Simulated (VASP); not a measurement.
Output of a VASP run:

**OSZICAR**
```
       N       E                     dE             d eps       ncg     rms          rms(c)
DAV:   1     0.747030522259E+02    0.74703E+02   -0.75904E+03  1344   0.120E+03
DAV:   2    -0.274544770203E+01   -0.77448E+02   -0.72636E+02  1676   0.220E+02
DAV:   3    -0.623049282304E+01   -0.34850E+01   -0.34490E+01  1856   0.424E+01
DAV:   4    -0.636317698771E+01   -0.13268E+00   -0.13248E+00  1884   0.780E+00
DAV:   5    -0.636562471230E+01   -0.24477E-02   -0.24472E-02  1864   0.942E-01    0.427E+01
DAV:   6    -0.628088758009E+01    0.84737E-01   -0.51484E-02  1552   0.190E+00    0.252E+01
DAV:   7    -0.625062753937E+01    0.30260E-01   -0.72396E-02  1956   0.239E+00    0.682E-01
DAV:   8    -0.624972212566E+01    0.90541E-03   -0.38811E-03  1576   0.420E-01    0.176E-01
DAV:   9    -0.624975919556E+01   -0.37070E-04   -0.24523E-04  1816   0.117E-01    0.562E-02
DAV:  10    -0.624976192681E+01   -0.27313E-05   -0.17701E-05  1684   0.341E-02    0.263E-02
DAV:  11    -0.624976394584E+01   -0.20190E-05   -0.23314E-06  1528   0.134E-02    0.685E-03
DAV:  12    -0.624976390729E+01    0.38543E-07   -0.39200E-07   968   0.631E-03
   1 F= 0.63820882E+01 E0= 0.63821320E+01  d E =0.638209E+01
```

### OUTCAR
```
------------------------ aborting loop because EDIFF is reached ----------------------------------------
  FORCE on cell =-STRESS in cart. coord.  units (eV):
  Direction    XX          YY          ZZ          XY          YZ          ZX
  --------------------------------------------------------------------------------------
  Total       12.6529552     12.6529552     12.6529552      0.0000000      0.0000000     -0.0000000
  in kB      450.7517784    450.7517784    450.7517784      0.0000000      0.0000000     -0.0000000
  external PRESSURE =       0.7517784 kB  Pullay stress =     450.0000000 kB
  volume of cell :       44.97
      direct lattice vectors                 reciprocal lattice vectors
     0.000000000  2.822572043  2.822572043    -0.177143397  0.177143397  0.177143397
     2.822572043  0.000000000  2.822572043     0.177143397 -0.177143397  0.177143397
     2.822572043  2.822572043  0.000000000     0.177143397  0.177143397 -0.177143397
 POSITION                                       TOTAL-FORCE (eV/Angst)
 -----------------------------------------------------------------------------------
      0.00000      0.00000      0.00000         0.000000      0.000000      0.000000
      2.82257      2.82257      2.82257         0.000000      0.000000      0.000000
 -----------------------------------------------------------------------------------
    total drift:                               -0.000000      0.000000      0.000000
  FREE ENERGIE OF THE ION-ELECTRON SYSTEM (eV)
  ---------------------------------------------------
  free  energy   TOTEN  =        -6.2497639073 eV

  energy  without entropy=       -6.2496327472  energy(sigma->0) =       -6.24972019
  enthalpy is  TOTEN    =         6.3820882426 eV   P V=       12.6318521499

 reached required accuracy - stopping structural energy minimisation
```
(Selected blocks of OUTCAR.)

### POSCAR
```
SrTe
1
    0.0000000000     2.8225720428     2.8225720428
    2.8225720428    -0.0000000000     2.8225720428
    2.8225720428     2.8225720428     0.0000000000
Sr Te
1 1
Direct
  0.0000000000   0.0000000000   0.0000000000
  0.5000000000   0.5000000000   0.5000000000
```

### Question
Reconstruct the remaining input files.

### Answer
Several could match; the one computed here: the input of the run itself, PBEsol GGA, plane waves, VASP's PBE PAW potentials (set 64).

KPOINTS:
```
Automatic mesh
0
Gamma
11 11 11
0 0 0
```

### INCAR
```
# general
SYSTEM   =  SrTe
PREC     =  Accurate
ENCUT    =  500
LREAL    =  .False.
LASPH    =  .True.

# electronic loop
EDIFF    =  1E-6
NELM     =  100
ALGO     =  Normal
LMAXMIX  =  4

# smearing
ISMEAR   =  1
SIGMA    =  0.1

# functional
GGA      =  PS

# ions
IBRION   =  2
NSW      =  40
ISIF     =  3
EDIFFG   =  -0.02
PSTRESS  =  450

# output
LWAVE    =  .False.
LCHARG   =  .False.
```

POTCAR, in this order: Sr_sv Te (PBE.64 set). Program: vasp_std.

The compound is SrTe in the rock salt structure. It was relaxed first under an external pressure of 45 GPa.
